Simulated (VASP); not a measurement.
Level of theory: HSE06 screened hybrid, VASP's PBE PAW potentials (set 64) (plane waves; VASP).

VASP ran on this input.

File POSCAR:
```
P atom
1
   12.0000000000     0.0000000000     0.0000000000
    0.0000000000    12.5000000000     0.0000000000
    0.0000000000     0.0000000000    13.0000000000
P
1
Direct
  0.0000000000   0.0000000000   0.0000000000
```

KPOINTS:
```
Automatic
0
G
 1 1 1
```

**INCAR**
```
! general
SYSTEM   = P atom
PREC     = Normal
ENCUT    = 520
LREAL    = .FALSE.
LASPH    = .TRUE.
ISYM     = 0

! electronic loop
EDIFF    = 1E-6
NELM     = 200
ALGO     = All

! smearing
ISMEAR   = 0
SIGMA    = 0.01

! functional
GGA      = PE
LHFCALC  = .TRUE.
AEXX     = 0.25
HFSCREEN = 0.2
PRECFOCK = Fast

! spin
ISPIN    = 2
MAGMOM   = 3
NUPDOWN  = 3

! output
LWAVE    = .FALSE.
LCHARG   = .FALSE.
LORBIT   = 10
```

POTCAR, in this order: P (PBE.64 set). Program: vasp_gam. Read from the step before: WAVECAR.

Output

**OUTCAR**
```
 ion  position               nearest neighbor table
   1  0.000  0.000  0.000-
 Subroutine IBZKPT returns following result:
 Found      1 irreducible k-points:

 Following reciprocal coordinates:
            Coordinates               Weight
  0.000000  0.000000  0.000000      1.000000
 Subroutine IBZKPT_HF returns following result:
   k-points           NKPTS =      1   k-points in BZ     NKDIM =      1   number of bands    NBANDS=      8
   number of dos      NEDOS =    301   number of ions     NIONS =      1
   total plane-waves  NPLWV = 392000
   dimension x,y,z NGX =    70 NGY =   70 NGZ =   80
   dimension x,y,z NGXF=   140 NGYF=  140 NGZF=  160
   ions per type =               1
   PREC   = normal    normal or accurate (medium, high low for compatibility)
   ISTART =      1    job   : 0-new  1-cont  2-samecut
   ICHARG =      0    charge: 1-file 2-atom 10-const
   ISPIN  =      2    spin polarized calculation?
   LNONCOLLINEAR =      F non collinear calculations
   LSORBIT =      F    spin-orbit coupling
   INIWAV =      1    electr: 0-lowe 1-rand  2-diag
   ENCUT  =  520.0 eV  38.22 Ry    6.18 a.u.  22.31 23.24 24.17*2*pi/ulx,y,z
   NELM   =    200;   NELMIN=  2; NELMDL=  0     # of ELM steps
   EDIFF  = 0.1E-05   stopping-criterion for ELM
   LREAL  =      F    real-space projection
   NLSPLINE    = F    spline interpolate recip. space projectors
   LMAXMIX     =    2 max onsite mixed and CHGCAR
   VOSKOWN=      0    Vosko Wilk Nusair interpolation
   EDIFFG = 0.1E-04   stopping-criterion for IOM
   NSW    =      0    number of steps for IOM
   NBLOCK =      1;   KBLOCK =      1    inner block; outer block
   IBRION =     -1    ionic relax: 0-MD 1-quasi-New 2-CG
   NFREE  =      0    steps in history (QN), initial steepest desc. (CG)
   ISIF   =      0    stress and relaxation
   ISYM   =      0    0-nonsym 1-usesym 2-fastsym
   TEIN   =    0.0    initial temperature
   TEBEG  =    0.0;   TEEND  =   0.0 temperature during run
   SMASS  =  -3.00    Nose mass-parameter (am)
   PSTRESS=    0.0 pullay stress
   NELECT =       5.0000    total number of electrons
   EFERMI =   0.00;   METHOD = LEGACY
   ISMEAR =     0;   SIGMA  =   0.01  broadening in eV -4-tet -1-fermi 0-gaus
   IALGO  =     58    algorithm
   LDIAG  =      T    sub-space diagonalisation (order eigenvalues)
   IMIX   =      4    mixing-type and parameters
     AMIX     =   0.40;   BMIX     =  1.00
     AMIX_MAG =   1.60;   BMIX_MAG =  1.00
     AMIN     =   0.10
   GGA     = PE    functional components
   VOSKOWN =     0    Vosko Wilk Nusair interpolation
   LHFCALC =     T    Hartree Fock is set to
   NKREDX  =     1    reduce k-point grid by
   AEXX    =    0.2500 exact exchange contribution
   HFSCREEN=    0.2000 screening length (either q_TF or 0.3 A-1)
   HFRCUT  =    0.0000 spherical cutoff for potential kernel
   AGGAX   =    0.7500 GGA exchange part
   ALDAC   =    1.0000 LDA correlation
   AGGAC   =    1.0000 GGA correlation
  energy-cutoff  :      520.00
  volume of cell :     1950.00
      direct lattice vectors                 reciprocal lattice vectors
    12.000000000  0.000000000  0.000000000     0.083333333  0.000000000  0.000000000
     0.000000000 12.500000000  0.000000000     0.000000000  0.080000000  0.000000000
     0.000000000  0.000000000 13.000000000     0.000000000  0.000000000  0.076923077
 k-point     1 :   0.0000 0.0000 0.0000  plane waves:   26244
 maximum number of plane-waves:     26244
```

File OSZICAR:
```
       N       E                     dE             d eps       ncg     rms           ort
SDA:   1    -0.309961472602E+01   -0.30996E+01    0.00000E+00     8   0.129E-01   0.000E+00
CGA:   2    -0.310464765591E+01   -0.50329E-02   -0.50171E-02     8   0.274E-02   0.956E-04
CGA:   3    -0.310545738906E+01   -0.80973E-03   -0.80944E-03     8   0.818E-03   0.257E-06
CGA:   4    -0.310566940138E+01   -0.21201E-03   -0.21199E-03     8   0.211E-03  -0.395E-06
CGA:   5    -0.310571779737E+01   -0.48396E-04   -0.48396E-04     8   0.512E-04  -0.575E-06
CGA:   6    -0.310573400537E+01   -0.16208E-04   -0.16306E-04     8   0.190E-04  -0.109E-05
CGA:   7    -0.310573897904E+01   -0.49737E-05   -0.49830E-05     8   0.592E-05  -0.319E-06
CGA:   8    -0.310574040248E+01   -0.14234E-05   -0.14234E-05     8   0.111E-05   0.323E-07
CGA:   9    -0.310574070895E+01   -0.30647E-06   -0.30427E-06     8   0.239E-06   0.770E-07
   1 F= -.31057407E+01 E0= -.31057407E+01  d E =-.107649E-21  mag=     3.0000
```

**OUTCAR**
```
------------------------ aborting loop because EDIFF is reached ----------------------------------------
  volume of cell :     1950.00
      direct lattice vectors                 reciprocal lattice vectors
    12.000000000  0.000000000  0.000000000     0.083333333  0.000000000  0.000000000
     0.000000000 12.500000000  0.000000000     0.000000000  0.080000000  0.000000000
     0.000000000  0.000000000 13.000000000     0.000000000  0.000000000  0.076923077
 POSITION                                       TOTAL-FORCE (eV/Angst)
 -----------------------------------------------------------------------------------
      0.00000      0.00000      0.00000        -0.000001      0.000001     -0.000000
 -----------------------------------------------------------------------------------
    total drift:                               -0.000001      0.000001     -0.000000
  FREE ENERGIE OF THE ION-ELECTRON SYSTEM (eV)
  ---------------------------------------------------
  free  energy   TOTEN  =        -3.1057407089 eV

  energy  without entropy=       -3.1057407089  energy(sigma->0) =       -3.10574071

  exchange ACFDT corr.  =         0.00000000  see jH, gK, PRB 81, 115126

 total charge

# of ion       s       p       d       tot
------------------------------------------
    1        1.157   1.199   0.000   2.356

 magnetization (x)

# of ion       s       p       d       tot
------------------------------------------
    1        0.017   1.199   0.000   1.217
```
(Selected blocks of OUTCAR.)

The atom is in its quartet ground state, with three unpaired 3p electrons.

The cell is a free atom in a box.
